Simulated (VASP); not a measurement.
VASP runs on NaI (rock salt) share one base input (PBE GGA, plane waves, VASP's PBE PAW potentials (set 64)) and change the settings named in each case.

POSCAR:
```
NaI
1
    0.0000000000     3.2064520000     3.2915840000
    3.1936980000     0.0000000000     3.2915840000
    3.1936980000     3.2064520000     0.0000000000
Na I
1 1
Direct
  0.0000000000   0.0000000000   0.0000000000
  0.4867620000   0.5132380000   0.5132380000
```

### INCAR
```
SYSTEM = NaI
PREC = Accurate
ENCUT = 400
EDIFF = 1E-6
NELM = 100
ALGO = Normal
LREAL = .FALSE.
LASPH = .TRUE.
ISMEAR = 0
SIGMA = 0.05
GGA = PE
LMAXMIX = 4
LWAVE = .FALSE.
LCHARG = .FALSE.
ISIF = 2
```

### KPOINTS
```
Automatic mesh
0
gamma
7 7 7
0 0 0
```

POTCAR, in this order: Na_pv I (PBE.64 set). Program: vasp_std.

| change | E(σ→0) (eV/atom) | pressure (GPa) | irreducible k-points |
|---|---|---|---|
| base run | -2.6883 | 0.51 | 64 |
| KPOINTS 1×1×1 Γ-centred mesh | 0.0276 | 20.86 | 1 |
| KPOINTS 3×3×3 Γ-centred mesh | -2.6664 | 0.85 | 8 |
| KPOINTS 5×5×5 Γ-centred mesh | -2.6879 | 0.53 | 27 |
| KPOINTS 6×6×6 Γ-centred mesh | -2.6882 | 0.52 | 46 |
| KPOINTS 8×8×8 Γ-centred mesh | -2.6883 | 0.51 | 95 |
| KPOINTS 9×9×9 Γ-centred mesh | -2.6883 | 0.51 | 125 |
| KPOINTS 12×12×12 Γ-centred mesh | -2.6883 | 0.51 | 280 |
 Unless said otherwise, spin-orbit coupling is left out, though it shifts the bands of the heavy elements here.

Left out are runs that ran out of time, are held back, or changed the cell or the kind of run, fixed moments of cells without a moment, rows past the twelfth, gaps on odd meshes, pressures of charged cells and columns that move by less than the noise.

The compound is NaI in the rock salt structure. The cell was not relaxed at this level, it is distorted from the ideal structure.
